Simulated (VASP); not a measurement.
Calculation: PBEsol GGA, VASP's PBE PAW potentials (set 64) (plane waves; VASP).

A VASP calculation is set up with these files.

### KPOINTS
```
k-points along high-symmetry lines
15
Line-mode
Reciprocal
  0.000000   0.000000   0.000000 ! GAMMA
  0.000000   0.500000   0.000000 ! X

  0.000000   0.500000   0.000000 ! X
  0.500000   0.500000   0.000000 ! M

  0.500000   0.500000   0.000000 ! M
  0.000000   0.000000   0.000000 ! GAMMA

  0.000000   0.000000   0.000000 ! GAMMA
  0.500000   0.500000   0.500000 ! R

  0.500000   0.500000   0.500000 ! R
  0.000000   0.500000   0.000000 ! X

  0.500000   0.500000   0.500000 ! R
  0.500000   0.500000   0.000000 ! M
```

### POSCAR
```
CsSnBr3
1
    5.7815118209     0.0000000000     0.0000000000
    0.0000000000     5.7815118209     0.0000000000
    0.0000000000     0.0000000000     5.7815118209
Cs Sn Br
1 1 3
Direct
  0.0000000000   0.0000000000   0.0000000000
  0.5000000000   0.5000000000   0.5000000000
  0.5000000000   0.0000000000   0.5000000000
  0.0000000000   0.5000000000   0.5000000000
  0.5000000000   0.5000000000   0.0000000000
```

**INCAR**
```
ALGO=Normal
EDIFF=1E-7
ENCUT=400
GGA=PS
ICHARG=11
ISMEAR=0
LASPH=.True.
LCHARG=.False.
LMAXMIX=4
LORBIT=11
LREAL=.False.
LWAVE=.False.
NELM=100
PREC=Accurate
SIGMA=0.05
SYSTEM=CsSnBr3
```

POTCAR, in this order: Cs_sv Sn_d Br (PBE.64 set). Program: vasp_std. Read from the step before: CHGCAR.

Output

File OSZICAR:
```
       N       E                     dE             d eps       ncg     rms          rms(c)
DAV:   1     0.357033897758E+03    0.35703E+03   -0.17002E+04  4680   0.137E+03
DAV:   2     0.309157030856E+02   -0.32612E+03   -0.31900E+03  5582   0.312E+02
DAV:   3    -0.143771311974E+02   -0.45293E+02   -0.44540E+02  5662   0.128E+02
DAV:   4    -0.160648380296E+02   -0.16877E+01   -0.16655E+01  5546   0.286E+01
DAV:   5    -0.161112254339E+02   -0.46387E-01   -0.46075E-01  5908   0.440E+00
DAV:   6    -0.161128685154E+02   -0.16431E-02   -0.16427E-02  6020   0.810E-01
DAV:   7    -0.161129496217E+02   -0.81106E-04   -0.81103E-04  6926   0.155E-01
DAV:   8    -0.161129507372E+02   -0.11155E-05   -0.11154E-05  6034   0.150E-02
DAV:   9    -0.161129507903E+02   -0.53051E-07   -0.53184E-07  4730   0.269E-03
   1 F= -.16112951E+02 E0= -.16112949E+02  d E =-.280650E-05
```

OUTCAR:
```
 val. band max:        2.4394025573   @ k =   0.5000   0.5000   0.5000

 cond. band min:       2.7058807629   @ k =   0.5000   0.5000   0.5000



 k-point     1 :       0.0000    0.0000    0.0000
  band No.  band energies     occupation
      1     -19.9579      2.00000
      2     -19.7624      2.00000
      3     -19.7624      2.00000
      4     -19.7264      2.00000
      5     -19.7264      2.00000
      6     -19.7264      2.00000
      7     -13.4937      2.00000
      8     -12.9140      2.00000
      9     -12.9140      2.00000
     10      -6.7477      2.00000
     11      -6.7477      2.00000
     12      -6.7477      2.00000
     13      -3.9790      2.00000
     14      -3.1331      2.00000
     15      -3.1331      2.00000
     16      -3.1331      2.00000
     17      -0.8062      2.00000
     18      -0.8062      2.00000
     19      -0.8062      2.00000
     20      -0.6584      2.00000
     21      -0.6584      2.00000
     22      -0.6584      2.00000
     23       4.3754      0.00000
     24       5.4099      0.00000
     25       5.4099      0.00000
     26       6.0538      0.00000

 k-point     2 :       0.0000    0.0357    0.0000
  band No.  band energies     occupation
      1     -19.9579      2.00000
      2     -19.7624      2.00000
      3     -19.7623      2.00000
      4     -19.7265      2.00000
      5     -19.7265      2.00000
      6     -19.7265      2.00000
      7     -13.4923      2.00000
      8     -12.9159      2.00000
      9     -12.9140      2.00000
     10      -6.7475      2.00000
     11      -6.7475      2.00000
     12      -6.7475      2.00000
     13      -4.0246      2.00000
     14      -3.1320      2.00000
     15      -3.1320      2.00000
     16      -3.0771      2.00000
     17      -0.8083      2.00000
     18      -0.8082      2.00000
     19      -0.8082      2.00000
     20      -0.6606      2.00000
     21      -0.6606      2.00000
     22      -0.6589      2.00000
     23       4.3895      0.00000
...
```

The density is held fixed in this step, so its total energy and stress have no physical meaning. Unless said otherwise, spin-orbit coupling is left out, though it shifts the bands of the heavy elements here.

The structure comes from a computed database's CsSnBr3 entry (Pm-3m); how it stands against other phases isn't given here. It was relaxed first.
